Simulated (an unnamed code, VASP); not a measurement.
# Cross-check of HfTeSe between VASP and the unnamed code, part 2 of 2

One calculation is typed for both programs; each brings its own data sets. How far apart do they land? Of the first pair: The structure shown is the start of the unnamed-code relaxation below; VASP solves that cell, so the two are compared at the walk's first step.

VASP 6.6.1 and the unnamed code.

So far: Starting point; the unnamed code: relaxation, PBEsol; VASP: single point, PBEsol, start cell, pair 1.

### 3. VASP: single point, PBEsol, start cell, pair 1 (continued)

Level of this step: PBEsol; plane waves and PAW (Hf_pv, Se, Te) (VASP).

Numbers of over 12 decimals in the logs are rounded to 6 here.

Parts of OUTCAR (step 3):

```text
ion  position               nearest neighbor table
   1  0.000  0.000  0.336-   2 2.64   2 2.64   2 2.64   3 2.88   3 2.88   3 2.88
   2  0.333  0.667  0.386-   1 2.64   1 2.64   1 2.64
   3  0.667  0.333  0.274-   1 2.88   1 2.88   1 2.88

  LATTYP: Found a hexagonal cell.
 ALAT       =     3.7845160000
 C/A-ratio  =     7.9270374336

 Subroutine GETGRP returns: Found  6 space group operations
 (whereof  6 operations were pure point group operations)

The static configuration has the point symmetry C_3v.

 Found     19 irreducible k-points:

   k-points           NKPTS =     19   k-points in BZ     NKDIM =     19   number of bands    NBANDS=     17

   dimension x,y,z NGX =    28 NGY =   28 NGZ =  196
   dimension x,y,z NGXF=    56 NGYF=   56 NGZF=  392

   ENCUT  =  400.0 eV  29.40 Ry    5.42 a.u.   6.17  6.17 48.92*2*pi/ulx,y,z

   NELECT =      22.0000    total number of electrons

 k-points in reciprocal lattice and weights: Automatic mesh
   0.00000000  0.00000000  0.00000000       0.007
   0.08333333  0.00000000  0.00000000       0.042
   0.16666667  0.00000000  0.00000000       0.042
   0.25000000 -0.00000000  0.00000000       0.042
   0.33333333 -0.00000000  0.00000000       0.042
   0.41666667  0.00000000  0.00000000       0.042
   0.50000000 -0.00000000  0.00000000       0.021
   0.08333333  0.08333333  0.00000000       0.042
   0.16666667  0.08333333  0.00000000       0.083
[...]
0.33333333  0.25000000  0.00000000       0.083
   0.33333333  0.33333333  0.00000000       0.014

 dipolmoment           0.000000      0.000000      0.001864 electrons x Angstroem

 average (electrostatic) potential at core
       1 -45.6998       2 -60.8520       3 -96.4468

 E-fermi :  -2.7292

 k-point     1 :       0.0000    0.0000    0.0000
  band No.  band energies     occupation
    ...
      5     -14.3047      2.00000
      6      -7.6891      2.00000
      7      -5.5302      2.00000
      8      -5.5302      2.00000
      9      -4.5642      2.00000
     10      -2.3748      0.00000
     11      -2.3748      0.00000
     12      -1.7611      0.00000
     13      -1.7611      0.00000
     14      -1.4730      0.00000
    ...

 k-point     2 :       0.0833    0.0000    0.0000
  band No.  band energies     occupation
    ...
      7      -5.8186      2.00000
      8      -5.5096      2.00000
      9      -4.3558      2.00000
     10      -3.1825      2.00000
     11      -2.7528      1.26242
     12      -1.7369      0.00000
     13      -1.3655      0.00000
     14      -1.1592      0.00000
     15       0.9599      0.00000
     16       1.3853      0.00000
    ...

 k-point     3 :       0.1667    0.0000    0.0000
  band No.  band energies     occupation
    ...
      7      -6.2908      2.00000
      8      -5.4691      2.00000
      9      -4.5120      2.00000
     10      -4.0144      2.00000
     11      -3.2273      2.00000
     12      -1.9689      0.00000
     13      -0.8611      0.00000
     14      -0.8200      0.00000
     15       0.6727      0.00000
     16       1.5810      0.00000
    ...

  Total       -0.0075325     -0.0075325     -0.1312249      0.0000000      0.0000000      0.0000000
  in kB       -0.0324320     -0.0324320     -0.5650077      0.0000000      0.0000000      0.0000000
  external PRESSURE =      -0.2099573 kB  Pullay stress =       0.0000000 kB

  energy-cutoff  :      400.00
  volume of cell :      372.11
      direct lattice vectors                 reciprocal lattice vectors
     3.784516000  0.000000000  0.000000000     0.264234581  0.152555906  0.000000000
    -1.892258000  3.277487000  0.000000000     0.000000000  0.305111813  0.000000000
     0.000000000  0.000000000 30.000000000     0.000000000  0.000000000  0.033333333

 POSITION                                       TOTAL-FORCE (eV/Angst)
 -----------------------------------------------------------------------------------
      0.00000      0.00000     10.09490        -0.000000      0.000000     -0.009804
     -0.00000      2.18499     11.58067         0.000000      0.000000     -0.026559
      1.89226      1.09250      8.22443         0.000000     -0.000000      0.036363
 -----------------------------------------------------------------------------------
    total drift:                                0.000000      0.000000      0.000319

  FREE ENERGIE OF THE ION-ELECTRON SYSTEM (eV)
  ---------------------------------------------------
  free  energy   TOTEN  =       -21.0035753880 eV

  energy  without entropy=      -20.9976856511  energy(sigma->0) =      -21.00063052

 vacuum level on the upper side and lower side of the slab         2.096         2.069

 total charge
# of ion       s       p       d       tot
------------------------------------------
    1        0.309   6.452   1.496   8.256
    2        1.460   2.418   0.032   3.909
    3        1.379   2.037   0.035   3.452
--------------------------------------------------
tot          3.148  10.907   1.563  15.617

[... 3 further parts left out ...]
```

The run ends at a pressure of -0.02 GPa, with forces up to 0.036 eV/Å.

### 4. Side by side

Known differences besides the potentials themselves: the unnamed code cuts the interaction across the vacuum, VASP repeats the sheet with a dipole correction (LDIPOL); the data sets hold 58 valence electrons in the unnamed code (on its default PAW (the set named soft_2) files) and 22 in VASP; the cutoff is 420 eV in the unnamed code and 400 eV in VASP; the unnamed code makes its cores anew for this functional, VASP keeps those of its PBE data sets. Total energies have different zeros and are not compared.

The largest component of a force difference here is 27 meV/Å. Where the cell holds vacuum, a pressure given here is an average over it and none of the material.

### 5. The unnamed code: relaxation, PBEsol

This run makes the geometry at which the two programs are then compared.

The structure compared here is the end of the unnamed-code relaxation.

This is the run of step 2 again, met here at its other cell.

### 6. VASP: single point, PBEsol, relaxed cell, pair 2

The same cell, functional, mesh and smearing now go to VASP, with its own data sets.

The input, INCAR:

```
SYSTEM = HfTeSe
PREC = Accurate
ENCUT = 400
EDIFF = 1E-06
NELM = 120
ISMEAR = 0
SIGMA = 0.1
LREAL = .FALSE.
ALGO = Normal
GGA = PS
NBANDS = 17
LASPH = .TRUE.
LORBIT = 11
LWAVE = .FALSE.
LCHARG = .FALSE.
ISIF = 2
LDIPOL = .TRUE.
IDIPOL = 3
DIPOL = 0.5 0.5 0.332
LVHAR = .TRUE.
GGA_COMPAT = .FALSE.
NELMDL = -8
```

The input, POSCAR:

```
HfTeSe
1.0
    3.7942426639      0.0000000000      0.0000000000
   -1.8971213320      3.2859105351      0.0000000000
    0.0000000000      0.0000000000     30.0000000000
Hf Se Te
1 1 1
Direct
    0.0000000000      0.0000000000      0.3364504980
    0.3333333333      0.6666666667      0.3858317812
    0.6666666667      0.3333333333      0.2743843874
```

The input, KPOINTS:

```
Automatic mesh
0
Gamma
12 12 1
0 0 0
```

Potentials, in the order of the species: Hf_pv, Se and Te (PBE family, release 64).

Command:

```sh
mpirun -np 1 vasp_std
```

What it wrote:

```text
[banner, memory and clock lines left out]
running    1 mpi-ranks, on    1 nodes
[...]
[... a notice as in an earlier step ...]

 LDA part: xc-table for (Slater+PW92), standard interpolation
 POSCAR, INCAR and KPOINTS ok, starting setup
[...]
entering main loop
       N       E                     dE             d eps       ncg     rms          rms(c)
DAV:   1     0.952656170732E+02    0.95266E+02   -0.80760E+03   814   0.736E+02
DAV:   2    -0.113682598642E+02   -0.10663E+03   -0.10429E+03   838   0.149E+02
DAV:   3    -0.219132260572E+02   -0.10545E+02   -0.10504E+02   944   0.477E+01
DAV:   4    -0.221136181239E+02   -0.20039E+00   -0.20016E+00  1044   0.778E+00
[...]
DAV:  25    -0.210037795388E+02   -0.25330E-05   -0.46766E-08   673   0.526E-04    0.252E-04
DAV:  26    -0.210037815486E+02   -0.20097E-05   -0.35550E-08   652   0.471E-04    0.201E-04
DAV:  27    -0.210037817933E+02   -0.24478E-06   -0.20180E-09   624   0.143E-04
   1 F= -.21003782E+02 E0= -.21001095E+02  d E =-.537410E-02
```

From OUTCAR (step 6):

```text
  Total       -0.0863290     -0.0863290     -0.0865396      0.0000000      0.0000000      0.0000000
  in kB       -0.3697985     -0.3697985     -0.3707006      0.0000000      0.0000000      0.0000000
  external PRESSURE =      -0.3700992 kB  Pullay stress =       0.0000000 kB

 POSITION                                       TOTAL-FORCE (eV/Angst)
 -----------------------------------------------------------------------------------
      0.00000      0.00000     10.09351        -0.000000      0.000000      0.019616
     -0.00000      2.19061     11.57495        -0.000000     -0.000000     -0.029731
      1.89712      1.09530      8.23153         0.000000     -0.000000      0.010115
 -----------------------------------------------------------------------------------
    total drift:                                0.000000      0.000000      0.000390

  FREE ENERGIE OF THE ION-ELECTRON SYSTEM (eV)
  ---------------------------------------------------
  free  energy   TOTEN  =       -21.0037817933 eV

  energy  without entropy=      -20.9984076976  energy(sigma->0) =      -21.00109475

[... 1 part as in an earlier step ...]

[... 2 further parts left out ...]
[key lines of the parts left out:]
E-fermi :  -2.7476
```

The run ends at a pressure of -0.04 GPa, with forces up to 0.030 eV/Å.

### 7. Side by side

What differs besides the data sets and the points named for the pairs above, as far as they apply: the data sets hold 58 valence electrons in the unnamed code (on its default PAW (the set named soft_2) files) and 22 in VASP. Total energies have different zeros and are not compared.

The largest component of a force difference here is 28 meV/Å. Where the cell holds vacuum, a pressure given here is an average over it and none of the material.

### 8. What came out

```
r.m.s. force difference (single point, PBEsol, start cell, pair 1)   : 11 meV/Å
r.m.s. force difference (single point, PBEsol, relaxed cell, pair 2) : 11 meV/Å
```

What this shows: The r.m.s. force difference is 11 meV/Å (single point, PBEsol, relaxed cell, pair 2), within the 12 meV/Å picked in this series as the mark of a large difference. The data sets hold unlike numbers of valence electrons (58 in the unnamed code and 22 in VASP), so part of the differences may come from the potentials. Such differences can come from data sets, numerical settings and the points named under the comparisons, not from the functional's error against experiment.

[Lines on the potential files, build, host, timing and source positions are cut from VASP's logs without a mark.]

[Logs are printed without paths, hosts, clocks, repeated set-up lines and the standing remarks that a program may print on its own settings, such as how far it seeks lower states.]

[Hosts, paths, dates, database ids (printed as entryN), source tags and the programs' standing remarks are cut or masked in the printed files.]

[VASP runs that did not converge can be left out without a line of their own.]
